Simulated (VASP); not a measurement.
Output of a VASP run:

### OUTCAR
```
 ion  position               nearest neighbor table
   1  0.500  0.500  0.500-   3 1.95   4 1.95   5 1.95   5 1.95   3 1.95   4 1.95   2 3.37   2 3.37
                             2 3.37   2 3.37   2 3.37   2 3.37   2 3.37   2 3.37
   2  0.000  0.000  0.000-   3 2.75   4 2.75   5 2.75   3 2.75   4 2.75   4 2.75   5 2.75   4 2.75
                             3 2.75   5 2.75   3 2.75   5 2.75   1 3.37   1 3.37   1 3.37   1 3.37
   3  0.500  0.000  0.500-   1 1.95   1 1.95   2 2.75   2 2.75   2 2.75   2 2.75
   4  0.000  0.500  0.500-   1 1.95   1 1.95   2 2.75   2 2.75   2 2.75   2 2.75
   5  0.500  0.500  0.000-   1 1.95   1 1.95   2 2.75   2 2.75   2 2.75   2 2.75
  LATTYP: Found a simple cubic cell.
 ALAT       =     3.8906000000
 Subroutine PRICEL returns:
 Original cell was already a primitive cell.
 Subroutine GETGRP returns: Found 48 space group operations
The static configuration has the point symmetry O_h .
The dynamic configuration has the point symmetry O_h .
 Subroutine INISYM returns: Found 48 space group operations
 Subroutine IBZKPT returns following result:
 Found     10 irreducible k-points:

 Following reciprocal coordinates:
            Coordinates               Weight
  0.000000  0.000000  0.000000      1.000000
  0.250000  0.000000  0.000000      6.000000
  0.500000  0.000000  0.000000      3.000000
  0.250000  0.250000  0.000000     12.000000
  0.500000  0.250000  0.000000     12.000000
  0.500000  0.500000  0.000000      3.000000
  0.250000  0.250000  0.250000      8.000000
  0.500000  0.250000  0.250000     12.000000
  0.500000  0.500000  0.250000      6.000000
  0.500000  0.500000  0.500000      1.000000
   k-points           NKPTS =     10   k-points in BZ     NKDIM =     10   number of bands    NBANDS=     26
   number of dos      NEDOS =    301   number of ions     NIONS =      5
   total plane-waves  NPLWV =  21952
   dimension x,y,z NGX =    28 NGY =   28 NGZ =   28
   dimension x,y,z NGXF=    56 NGYF=   56 NGZF=   56
   ions per type =               1   1   3
   PREC   = accura    normal or accurate (medium, high low for compatibility)
   ISTART =      0    job   : 0-new  1-cont  2-samecut
   ICHARG =      2    charge: 1-file 2-atom 10-const
   ISPIN  =      1    spin polarized calculation?
   LNONCOLLINEAR =      F non collinear calculations
   LSORBIT =      F    spin-orbit coupling
   INIWAV =      1    electr: 0-lowe 1-rand  2-diag
   ENCUT  =  400.0 eV  29.40 Ry    5.42 a.u.   6.34  6.34  6.34*2*pi/ulx,y,z
   NELM   =    100;   NELMIN=  2; NELMDL= -5     # of ELM steps
   EDIFF  = 0.1E-05   stopping-criterion for ELM
   LREAL  =      F    real-space projection
   NLSPLINE    = F    spline interpolate recip. space projectors
   LMAXMIX     =    4 max onsite mixed and CHGCAR
   VOSKOWN=      0    Vosko Wilk Nusair interpolation
   EDIFFG = 0.1E-04   stopping-criterion for IOM
   NSW    =      0    number of steps for IOM
   NBLOCK =      1;   KBLOCK =      1    inner block; outer block
   IBRION =     -1    ionic relax: 0-MD 1-quasi-New 2-CG
   NFREE  =      0    steps in history (QN), initial steepest desc. (CG)
   ISIF   =      2    stress and relaxation
   ISYM   =      2    0-nonsym 1-usesym 2-fastsym
   TEIN   =    0.0    initial temperature
   TEBEG  =    0.0;   TEEND  =   0.0 temperature during run
   SMASS  =  -3.00    Nose mass-parameter (am)
   PSTRESS=    0.0 pullay stress
   NELECT =      44.0000    total number of electrons
   EFERMI =   0.00;   METHOD = LEGACY
   ISMEAR =    -1;   SIGMA  =   0.01  broadening in eV -4-tet -1-fermi 0-gaus
   IALGO  =     38    algorithm
   LDIAG  =      T    sub-space diagonalisation (order eigenvalues)
   IMIX   =      4    mixing-type and parameters
     AMIX     =   0.40;   BMIX     =  1.00
     AMIX_MAG =   1.60;   BMIX_MAG =  1.00
     AMIN     =   0.10
   GGA     = PS    functional components
   VOSKOWN =     0    Vosko Wilk Nusair interpolation
   LHFCALC =     F    Hartree Fock is set to
   LHFONE  =     F    Hartree Fock one center treatment
   AEXX    =    0.0000 exact exchange contribution
   IVDW    =     0    specifies the selected vdW correction
   LEPSILON=     F    determine dielectric tensor
   LRPA    =     F    only Hartree local field effects (RPA)
  energy-cutoff  :      400.00
...
```

OSZICAR:
```
       N       E                     dE             d eps       ncg     rms          rms(c)
DAV:   1     0.528706995127E+03    0.52871E+03   -0.19897E+04   528   0.177E+03
DAV:   2     0.310934439386E+02   -0.49761E+03   -0.48491E+03   570   0.510E+02
DAV:   3    -0.457370427180E+02   -0.76830E+02   -0.75278E+02   824   0.197E+02
DAV:   4    -0.491860281205E+02   -0.34490E+01   -0.34448E+01   702   0.401E+01
DAV:   5    -0.493800215114E+02   -0.19399E+00   -0.19389E+00   774   0.744E+00    0.246E+01
DAV:   6    -0.398487022924E+02    0.95313E+01   -0.64135E+01   758   0.725E+01    0.899E+00
DAV:   7    -0.398711409714E+02   -0.22439E-01   -0.12243E+01   664   0.241E+01    0.686E+00
DAV:   8    -0.397449939527E+02    0.12615E+00   -0.79850E-01   604   0.865E+00    0.270E+00
DAV:   9    -0.397447244465E+02    0.26951E-03   -0.16772E-01   756   0.339E+00    0.776E-01
DAV:  10    -0.397390050213E+02    0.57194E-02   -0.53386E-02   722   0.256E+00    0.267E-01
DAV:  11    -0.397391468600E+02   -0.14184E-03   -0.43925E-03   638   0.485E-01    0.649E-02
DAV:  12    -0.397390436583E+02    0.10320E-03   -0.66966E-04   712   0.333E-01    0.301E-02
DAV:  13    -0.397390292465E+02    0.14412E-04   -0.29108E-04   704   0.173E-01    0.178E-02
DAV:  14    -0.397390256042E+02    0.36422E-05   -0.44373E-05   750   0.801E-02    0.858E-03
DAV:  15    -0.397390245305E+02    0.10737E-05   -0.11388E-05   632   0.343E-02    0.250E-03
DAV:  16    -0.397390245472E+02   -0.16693E-07   -0.81927E-07   324   0.775E-03
   1 F= -.39739025E+02 E0= -.39739025E+02  d E =-.136005E-14
```

OUTCAR:
```
------------------------ aborting loop because EDIFF is reached ----------------------------------------
  FORCE on cell =-STRESS in cart. coord.  units (eV):
  Direction    XX          YY          ZZ          XY          YZ          ZX
  --------------------------------------------------------------------------------------
  Total       -0.1587671     -0.1587671     -0.1587671      0.0000000      0.0000000      0.0000000
  in kB       -4.3193798     -4.3193798     -4.3193798      0.0000000      0.0000000      0.0000000
  external PRESSURE =      -4.3193798 kB  Pullay stress =       0.0000000 kB
  volume of cell :       58.89
      direct lattice vectors                 reciprocal lattice vectors
     3.890600000  0.000000000  0.000000000     0.257029764  0.000000000  0.000000000
     0.000000000  3.890600000  0.000000000     0.000000000  0.257029764  0.000000000
     0.000000000  0.000000000  3.890600000     0.000000000  0.000000000  0.257029764
 POSITION                                       TOTAL-FORCE (eV/Angst)
 -----------------------------------------------------------------------------------
      1.94530      1.94530      1.94530         0.000000      0.000000      0.000000
      0.00000      0.00000      0.00000         0.000000      0.000000      0.000000
      1.94530      0.00000      1.94530         0.000000      0.000000      0.000000
      0.00000      1.94530      1.94530         0.000000      0.000000      0.000000
      1.94530      1.94530      0.00000         0.000000      0.000000      0.000000
 -----------------------------------------------------------------------------------
    total drift:                                0.000000      0.000000      0.000000
  FREE ENERGIE OF THE ION-ELECTRON SYSTEM (eV)
  ---------------------------------------------------
  free  energy   TOTEN  =       -39.7390245472 eV

  energy  without entropy=      -39.7390245472  energy(sigma->0) =      -39.73902455
```
(Selected blocks of OUTCAR.)

POSCAR:
```
PbTiO3
1
    3.8906000000     0.0000000000     0.0000000000
    0.0000000000     3.8906000000     0.0000000000
    0.0000000000     0.0000000000     3.8906000000
Ti Pb O
1 1 3
Direct
  0.5000000000   0.5000000000   0.5000000000
  0.0000000000   0.0000000000   0.0000000000
  0.5000000000   0.0000000000   0.5000000000
  0.0000000000   0.5000000000   0.5000000000
  0.5000000000   0.5000000000   0.0000000000
```

Problem. Reconstruct the remaining input files.

Solution. One answer among several that fit: the input of the run itself, PBEsol GGA, plane waves, VASP's PBE PAW potentials (set 64).

### INCAR
```
ENCUT  =  400
LWAVE  =  F
PREC  =  Accurate
LMAXMIX  =  4
LREAL  =  F
NELM  =  100
ISMEAR  =  -1   ! Fermi-Dirac
SYSTEM  =  PbTiO3
LCHARG  =  F
LASPH  =  T
GGA  =  PS   ! PBEsol
ISIF  =  2   ! forces and stress, cell fixed
SIGMA  =  0.01   ! width (eV)
EDIFF  =  1E-6   ! SCF stop (eV)
ALGO  =  Normal   ! blocked Davidson
```

File KPOINTS:
```
K-points
0
gamma
  4 4 4
```

POTCAR, in this order: Ti_sv Pb_d O (PBE.64 set). Program: vasp_std.

At this cut-off the stress carries a Pulay error, which pulls relaxed volumes low.

The structure is a typed PbTiO3 crystal (Pm-3m). The cell was not relaxed at this level, and its volume differs by -5.9 % from the start's.
